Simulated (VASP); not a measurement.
All values below come from G0W0 on PBE orbitals, VASP's PBE PAW potentials (set 64) (plane waves; VASP 6.6.1).

The input files of a VASP run:

### INCAR
```
LCHARG=.FALSE.
ENCUT=500   # plane-wave cut-off (eV)
LASPH=.TRUE.
ISMEAR=0
SIGMA=0.01   # width (eV)
ENCUTGW=170
SYSTEM=HfS2
NOMEGA=64
LSPECTRALGW=.TRUE.
PREC=Normal
NBANDS=132
NELMGW=1
GGA=PE   # PBE
NBANDSGW=20
LWAVE=.FALSE.
LREAL=.FALSE.
ALGO=EVGW0
```

### KPOINTS
```
Automatic mesh
0
Gamma
4 4 3
0 0 0
```

File POSCAR:
```
HfS2
1
    3.6396600000     0.0000000000     0.0000000000
   -1.8198300000     3.1520380000     0.0000000000
    0.0000000000     0.0000000000     6.0555600000
Hf S
1 2
Direct
  0.0000000000   0.0000000000   0.0000000000
  0.6666670000   0.3333330000   0.7639500000
  0.3333330000   0.6666670000   0.2360500000
```

POTCAR, in this order: Hf_sv_GW S_GW (PBE.64 set). Program: vasp_std. Read from the step before: WAVECAR, WAVEDER.

Output

File OSZICAR:
```
energies w=
    0.000    0.000    0.695    0.000    1.389    0.000    2.080    0.000
    2.765    0.000    3.445    0.000    4.118    0.000    4.783    0.000
    5.440    0.000    6.088    0.000    6.727    0.000    7.356    0.000
    7.977    0.000    8.590    0.000    9.195    0.000    9.793    0.000
   10.385    0.000   10.971    0.000   11.553    0.000   12.133    0.000
   12.710    0.000   13.286    0.000   13.863    0.000   14.442    0.000
   15.025    0.000   15.612    0.000   16.206    0.000   16.809    0.000
   17.422    0.000   18.047    0.000   18.687    0.000   19.344    0.000
   20.022    0.000   20.721    0.000   21.447    0.000   22.203    0.000
   22.993    0.000   23.823    0.000   24.696    0.000   25.621    0.000
   26.605    0.000   27.655    0.000   28.782    0.000   29.998    0.000
   31.319    0.000   32.761    0.000   34.345    0.000   36.098    0.000
   38.051    0.000   40.246    0.000   42.735    0.000   45.585    0.000
   48.884    0.000   52.752    0.000   57.352    0.000   62.917    0.000
   69.784    0.000   78.470    0.000   89.797    0.000  105.170    0.000
  127.194    0.000  161.308    0.000  221.087    0.000  352.521    0.000
NQ=   1    0.0000    0.0000    0.0000,
 performed        185000 updates of chi_q(r,r)
NQ=   2    0.2500    0.0000    0.0000,
 performed        545000 updates of chi_q(r,r)
NQ=   3    0.5000    0.0000    0.0000,
 performed        804000 updates of chi_q(r,r)
NQ=   4    0.2500    0.2500    0.0000,
 performed       1164000 updates of chi_q(r,r)
NQ=   5    0.0000    0.0000    0.3333,
 performed       1386000 updates of chi_q(r,r)
NQ=   6    0.2500    0.0000    0.3333,
 performed       1746000 updates of chi_q(r,r)
NQ=   7    0.0000    0.2500    0.3333,
 performed       2106000 updates of chi_q(r,r)
NQ=   8    0.5000    0.0000    0.3333,
 performed       2466000 updates of chi_q(r,r)
NQ=   9    0.2500    0.2500    0.3333,
 performed       2857000 updates of chi_q(r,r)
 resolving degeneracies of screened two electron integrals
```

### OUTCAR
```


 k-point   1 :       0.0000    0.0000    0.0000
  band No.  KS-energies  QP-energies   sigma(KS)   V_xc(KS)     V^pw_x(r,r')   Z            occupation Imag(sigma)

      1     -57.9639     -58.2250     -21.1456     -20.6665     -35.0759       0.5450       2.0000       2.1110
      2     -26.5892     -28.0263     -21.3066     -19.2154     -27.9939       0.6872       2.0000       0.8093
      3     -26.4650     -27.9097     -21.4150     -19.3372     -28.0393       0.6953       2.0000       0.6896
      4     -26.4650     -27.9097     -21.4150     -19.3372     -28.0393       0.6953       2.0000       0.6896
      5      -8.8446      -9.4787     -14.0021     -13.0785     -21.2200       0.6865       2.0000       1.6996
      6      -7.1828      -7.8086     -14.8688     -13.9576     -21.4770       0.6867       2.0000       1.3533
      7      -0.3967      -1.2331     -12.5234     -11.4063     -15.8134       0.7487       2.0000       0.6105
      8       1.3863       0.8167     -14.0740     -13.3066     -16.6320       0.7422       2.0000       0.3228
      9       1.3863       0.8167     -14.0740     -13.3066     -16.6320       0.7422       2.0000       0.3228
     10       4.0943       3.5478     -14.0589     -13.3333     -15.7885       0.7532       2.0000       0.1938
     11       4.1208       3.5655     -14.4216     -13.6901     -16.1692       0.7590       2.0000       0.1870
     12       4.1208       3.5655     -14.4216     -13.6901     -16.1692       0.7590       2.0000       0.1870
     13       6.1416       6.9443     -11.8541     -12.9042      -7.6229       0.7644       0.0000      -0.2536
     14       6.1416       6.9443     -11.8541     -12.9042      -7.6229       0.7644       0.0000      -0.2536
     15       6.8238       7.5372     -11.4991     -12.4410      -7.1278       0.7574       0.0000      -0.2913
     16       9.6722       9.9343      -9.1957      -9.5267      -4.9294       0.7915       0.0000      -0.2582
     17       9.7130      10.6164     -12.5646     -13.7541      -8.4775       0.7596       0.0000      -0.2870
     18       9.7130      10.6164     -12.5646     -13.7541      -8.4775       0.7596       0.0000      -0.2870
     19      10.0388      10.4742      -9.0823      -9.6287      -4.9084       0.7969       0.0000      -0.2975
     20      13.7264      14.3885      -9.6363     -10.4765      -4.8438       0.7880       0.0000      -0.4810

 k-point   2 :       0.2500    0.0000    0.0000
  band No.  KS-energies  QP-energies   sigma(KS)   V_xc(KS)     V^pw_x(r,r')   Z            occupation Imag(sigma)

      1     -57.9608     -58.2233     -21.1499     -20.6691     -35.0754       0.5459       2.0000       2.1094
      2     -26.5719     -28.0147     -21.3271     -19.2342     -28.0017       0.6894       2.0000       0.7738
      3     -26.5591     -28.0067     -21.3383     -19.2442     -28.0447       0.6913       2.0000       0.7823
      4     -26.4864     -27.9345     -21.4024     -19.3175     -28.0451       0.6945       2.0000       0.7032
      5      -8.2040      -8.8388     -14.3280     -13.3994     -21.2805       0.6836       2.0000       1.5429
      6      -7.2781      -7.8755     -14.8577     -13.9849     -21.5266       0.6845       2.0000       1.3601
      7       0.3116      -0.4612     -12.8475     -11.8104     -15.8308       0.7452       2.0000       0.4948
      8       0.9375       0.2315     -13.3690     -12.4219     -16.0974       0.7454       2.0000       0.3758
      9       1.5641       0.8784     -13.3456     -12.4270     -15.7569       0.7464       2.0000       0.3182
     10       1.6657       1.0890     -14.1844     -13.4088     -16.7058       0.7435       2.0000       0.3082
     11       3.1675       2.5913     -13.9686     -13.2066     -15.8349       0.7561       2.0000       0.2134
     12       3.7784       3.2296     -13.9237     -13.1932     -15.7706       0.7514       2.0000       0.2067
     13       5.8306       6.4912     -11.4585     -12.3186      -7.5525       0.7681       0.0000      -0.2274
     14       7.3906       8.2101     -12.2895     -13.3716      -7.7252       0.7573       0.0000      -0.3144
     15       7.6706       8.4328     -11.8810     -12.8896      -7.3306       0.7558       0.0000      -0.3271
     16       9.5969      10.4282     -12.0339     -13.1141      -7.7891       0.7696       0.0000      -0.2876
     17       9.8587      10.7984     -12.7720     -14.0076      -8.5904       0.7606       0.0000      -0.2999
     18      11.6608      12.1679      -9.4888     -10.1292      -5.0171       0.7918       0.0000      -0.3588
     19      12.1145      12.6240     -10.6469     -11.3035      -5.8337       0.7761       0.0000      -0.4203
     20      13.2488      13.6140      -8.8185      -9.2803      -4.2624       0.7909       0.0000      -0.4015

 k-point   3 :       0.5000    0.0000    0.0000
  band No.  KS-energies  QP-energies   sigma(KS)   V_xc(KS)     V^pw_x(r,r')   Z            occupation Imag(sigma)

      1     -57.9578     -58.2234     -21.1542     -20.6717     -35.0749       0.5507       2.0000       2.1077
      2     -26.6532     -28.1101     -21.2607     -19.1536     -28.0543       0.6914       2.0000       0.8878
      3     -26.5523     -28.0064     -21.3557     -19.2555     -28.0078       0.6923       2.0000       0.7212
      4     -26.5077     -27.9547     -21.3892     -19.2980     -28.0495       0.6919       2.0000       0.7166
      5      -7.6086      -8.1730     -14.7032     -13.8683     -21.5269       0.6760       2.0000       1.4080
      6      -7.1745      -7.7988     -14.9397     -14.0339     -21.5006       0.6892       2.0000       1.3322
      7      -0.6374      -1.4775     -12.7438     -11.6163     -15.9799       0.7452       2.0000       0.5574
      8       1.3056       0.5262     -13.3683     -12.3199     -16.1745       0.7434       2.0000       0.3584
      9       1.7007       1.1290     -14.1237     -13.3530     -16.6490       0.7418       2.0000       0.3096
     10       1.7589       1.1700     -13.2271     -12.4345     -15.5821       0.7429       2.0000       0.3248
     11       2.4080       1.7063     -13.2492     -12.3052     -15.6210       0.7433       2.0000       0.2933
     12       2.9185       2.2521     -14.0356     -13.1490     -16.2404       0.7516       2.0000       0.2400
     13       5.4572       6.0474     -11.4019     -12.1713      -7.7784       0.7671       0.0000      -0.2030
     14       8.1770       9.1231     -12.7655     -14.0325      -7.6567       0.7467       0.0000      -0.3778
     15       8.1854       9.0142     -12.3453     -13.4479      -7.3474       0.7516       0.0000      -0.3617
     16      10.5000      11.1006     -10.7520     -11.5309      -6.1067       0.7712       0.0000      -0.3877
     17      10.5914      11.6121     -13.3074     -14.6633      -8.6610       0.7528       0.0000      -0.4074
     18      10.8085      11.2921      -9.2780      -9.8850      -5.0210       0.7967       0.0000      -0.3100
     19      12.1062      12.9823     -12.7160     -13.8669      -7.6637       0.7613       0.0000      -0.4778
     20      13.6749      14.3471      -9.5759     -10.4271      -4.8756       0.7897       0.0000      -0.4375

 k-point   4 :       0.2500    0.2500    0.0000
  band No.  KS-energies  QP-energies   sigma(KS)   V_xc(KS)     V^pw_x(r,r')   Z            occupation Imag(sigma)

      1     -57.9578     -58.2222     -21.1542     -20.6718     -35.0749       0.5482       2.0000       2.1077
      2     -26.6171     -28.0716     -21.2928     -19.1888     -28.0541       0.6914       2.0000       0.8444
      3     -26.5539     -28.0022     -21.3505     -19.2539     -28.0108       0.6908       2.0000       0.7348
      4     -26.5434     -27.9982     -21.3619     -19.2622     -28.0474       0.6928       2.0000       0.7488
      5      -7.4538      -8.0670     -14.7758     -13.8777     -21.4577       0.6828       2.0000       1.3801
      6      -7.3437      -7.9209     -14.8618     -14.0150     -21.5658       0.6817       2.0000       1.3581
      7       0.1274      -0.6751     -13.0845     -12.0036     -16.1179       0.7425       2.0000       0.4702
      8       0.8033       0.0709     -12.9570     -11.9806     -15.5377       0.7501       2.0000       0.3674
      9       1.3004       0.6080     -13.5650     -12.6312     -16.2196       0.7415       2.0000       0.3520
     10       1.7273       1.0345     -13.1138     -12.1833     -15.5928       0.7445       2.0000       0.3324
     11       2.0476       1.4383     -13.8696     -13.0464     -16.3596       0.7402       2.0000       0.3054
     12       2.9237       2.2967     -13.7282     -12.8897     -15.9057       0.7477       2.0000       0.2484
     13       6.6668       7.3858     -11.7431     -12.6833      -7.5394       0.7648       0.0000      -0.2655
     14       7.4720       8.2230     -12.3257     -13.3192      -8.0544       0.7559       0.0000      -0.3018
     15       8.1097       8.9904     -12.4564     -13.6222      -7.5850       0.7554       0.0000      -0.3437
     16       9.3721      10.2091     -11.9293     -13.0227      -7.4261       0.7655       0.0000      -0.3399
     17      10.8727      11.8461     -12.9007     -14.1847      -8.2123       0.7582       0.0000      -0.3845
     18      11.6230      12.0105      -9.7293     -10.2236      -5.1310       0.7841       0.0000      -0.3990
     19      13.0623      13.7434     -10.5365     -11.4067      -5.6187       0.7827       0.0000      -0.4768
     20      13.7334      14.2966      -9.4178     -10.1318      -4.7405       0.7889       0.0000      -0.4143

 k-point   5 :       0.0000    0.0000    0.3333
  band No.  KS-energies  QP-energies   sigma(KS)   V_xc(KS)     V^pw_x(r,r')   Z            occupation Imag(sigma)

      1     -57.9639     -58.2250     -21.1456     -20.6665     -35.0759       0.5449       2.0000       2.1110
      2     -26.5897     -28.0260     -21.3055     -19.2148     -27.9930       0.6870       2.0000       0.8096
      3     -26.4651     -27.9092     -21.4150     -19.3372     -28.0392       0.6951       2.0000       0.6896
      4     -26.4651     -27.9092     -21.4150     -19.3372     -28.0392       0.6951       2.0000       0.6896
      5      -8.7309      -9.3601     -14.0921     -13.1736     -21.2538       0.6850       2.0000       1.6522
      6      -7.3843      -8.0289     -14.6674     -13.7276     -21.3509       0.6859       2.0000       1.4131
      7       0.2064      -0.5422     -12.9066     -11.9003     -15.9217       0.7439       2.0000       0.5113
      8       1.4054       0.8397     -14.0837     -13.3219     -16.6298       0.7426       2.0000       0.3210
      9       1.4054       0.8397     -14.0837     -13.3219     -16.6298       0.7426       2.0000       0.3210
...
```
(Selected blocks of OUTCAR.)

The mesh is coarse and the basis finite, so the quasiparticle values are not converged. VASP warned that its frequency grid is unfit for quasiparticle energies.

The structure comes from a computed database's HfS2 entry (P-3m1); how it stands against other phases isn't given here. The cell was not relaxed at this level. The k-mesh is coarse (spacing up to 0.50 per Å, 2π included), so the numbers may not be converged in it.
